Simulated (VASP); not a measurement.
## VASP 6.6.1 run: AgF

INCAR

```
PREC = Accurate
ENCUT = 520
LCHARG = .FALSE.
LASPH = .TRUE.
ISMEAR = -1
NBANDS = 16
GGA = PE
ISIF = 2
LREAL = .FALSE.
NELM = 54
EDIFF = 0.001
NSW = 0
ISYM = 1
LWAVE = .FALSE.
IBRION = -1
SIGMA = 0.02
```

KPOINTS

```
KPOINTS created by Atomic Simulation Environment
0
Gamma
8 8 8
0 0 0
```

POSCAR

```
Ag F
 1.0000000000000000
    -0.0000000000000000    2.6741814775763322    2.6741814775763322
     2.6741814775763322    0.0000000000000000    2.6741814775763322
     2.6741814775763322    2.6741814775763322    0.0000000000000000
 Ag  F
   1   1
Cartesian
 -0.0000000000000000  0.0000000000000000 -0.0000000000000000
  1.3370907387881659  1.3370907387881659  1.3370907387881659
```

The recommended PBE PAW datasets give the neutral cell 18 valence electrons.

Command

```
mpirun -np 1 vasp_std
```

OSZICAR

```
N       E                     dE             d eps       ncg     rms          rms(c)
DAV:   1     0.100882603935E+03    0.10088E+03   -0.93539E+03   944   0.104E+03
DAV:   2    -0.431879229720E+01   -0.10520E+03   -0.97303E+02  1056   0.249E+02
DAV:   3    -0.718186937512E+01   -0.28631E+01   -0.28580E+01  1128   0.428E+01
DAV:   4    -0.719370697796E+01   -0.11838E-01   -0.11837E-01  1152   0.292E+00
DAV:   5    -0.719379403168E+01   -0.87054E-04   -0.87054E-04  1008   0.260E-01    0.661E+00
DAV:   6    -0.632235763195E+01    0.87144E+00   -0.23804E+00  1104   0.173E+01    0.407E+00
DAV:   7    -0.628905722958E+01    0.33300E-01   -0.16616E-01   928   0.506E+00    0.254E+00
DAV:   8    -0.627881973695E+01    0.10237E-01   -0.68205E-02  1008   0.246E+00    0.594E-01
DAV:   9    -0.627728423734E+01    0.15355E-02   -0.45662E-03  1064   0.643E-01    0.779E-02
DAV:  10    -0.627769886127E+01   -0.41462E-03   -0.29592E-04   760   0.183E-01
   1 F= -.62776989E+01 E0= -.62775708E+01  d E =-.256053E-03
```

From OUTCAR

```
k-points           NKPTS =     29   k-points in BZ     NKDIM =     29   number of bands    NBANDS=     16

   NELECT =      18.0000    total number of electrons

   dimension x,y,z NGX =    28 NGY =   28 NGZ =   28
   dimension x,y,z NGXF=    56 NGYF=   56 NGZF=   56

  energy-cutoff  :      520.00
  volume of cell :       38.25
      direct lattice vectors                 reciprocal lattice vectors
     0.000000000  2.674181478  2.674181478    -0.186973100  0.186973100  0.186973100
     2.674181478  0.000000000  2.674181478     0.186973100 -0.186973100  0.186973100
     2.674181478  2.674181478  0.000000000     0.186973100  0.186973100 -0.186973100

 k-points in reciprocal lattice and weights: KPOINTS created by Atomic Simulation Env
   0.00000000  0.00000000  0.00000000       0.002
   0.12500000  0.00000000  0.00000000       0.016
   0.25000000  0.00000000  0.00000000       0.016
   0.37500000  0.00000000  0.00000000       0.016
   0.50000000  0.00000000  0.00000000       0.008
   0.12500000  0.12500000  0.00000000       0.012
   0.25000000  0.12500000  0.00000000       0.047
   0.37500000  0.12500000  0.00000000       0.047
   ...

 E-fermi :   1.3136

 k-point     1 :       0.0000    0.0000    0.0000
  band No.  band energies     occupation
      1     -20.7093      2.00000
      2      -3.0869      2.00000
      3      -3.0869      2.00000
      4      -3.0869      2.00000
      5      -0.1093      2.00000
      6      -0.1093      2.00000
      7       1.2605      1.86830
      8       1.2605      1.86828
      9       1.2605      1.86828
     10       1.3110      1.06298
     11      14.3106      0.00000
     12      14.3106      0.00000
     13      14.3107      0.00000
     14      18.6696      0.00000
     15      19.1188      0.00000
     16      19.1188      0.00000

 k-point     2 :       0.1250    0.0000    0.0000
  band No.  band energies     occupation
      1     -20.7012      2.00000
      2      -3.1324      2.00000
      3      -3.0565      2.00000
      4      -3.0565      2.00000
      5      -0.1195      2.00000
      6      -0.1195      2.00000
      7       0.9858      2.00000
      8       1.2295      1.97061
      9       1.2295      1.97060
     10       1.8341      0.00000
     11      12.8580      0.00000
     12      14.3122      0.00000
     13      14.3122      0.00000
     14      17.7062      0.00000
     15      18.8540      0.00000
     16      18.8540      0.00000

 k-point     3 :       0.2500    0.0000    0.0000
  band No.  band energies     occupation
      1     -20.6801      2.00000
      2      -3.1752      2.00000
      3      -2.9863      2.00000
      4      -2.9863      2.00000
      5      -0.1164      2.00000
      6      -0.1164      2.00000
      7       0.5526      2.00000
      8       1.1300      1.99979
      9       1.1300      1.99979
     10       2.9367      0.00000
     11      10.5007      0.00000
     12      14.2316      0.00000
     13      14.2316      0.00000
     14      16.8158      0.00000
     15      18.5767      0.00000
     16      18.5767      0.00000

 ...

  Total        0.6954434      0.6954434      0.6954434     -0.0000000     -0.0000000     -0.0000000
  in kB       29.1319636     29.1319636     29.1319636     -0.0000000     -0.0000000     -0.0000000
  external PRESSURE =      29.1319636 kB  Pullay stress =       0.0000000 kB

 POSITION                                       TOTAL-FORCE (eV/Angst)
 -----------------------------------------------------------------------------------
      0.00000      0.00000      0.00000         0.000000      0.000000      0.000000
      1.33709      1.33709      1.33709        -0.000000     -0.000000     -0.000000
 -----------------------------------------------------------------------------------
    total drift:                                0.000000      0.000000      0.000000

  FREE ENERGIE OF THE ION-ELECTRON SYSTEM (eV)
  ---------------------------------------------------
  free  energy   TOTEN  =        -6.2776988613 eV

  energy  without entropy=       -6.2774428083  energy(sigma->0) =       -6.27757083
```

It converged. Results: gap between bands v and c on the k mesh 0.05 eV; least direct gap on the k mesh 0.05 eV; pressure 2.9 GPa. Band v is the last that the valence electrons fill when counted band by band, and c is the next.

On sound settings PBE gives a gap of 0.05 eV on its mesh and a pressure of 2.8 GPa for the intended cell.

The run took about 9.5 s on one core of a shared host (Intel Xeon Platinum 8488C) and held 0.16 GiB at most.
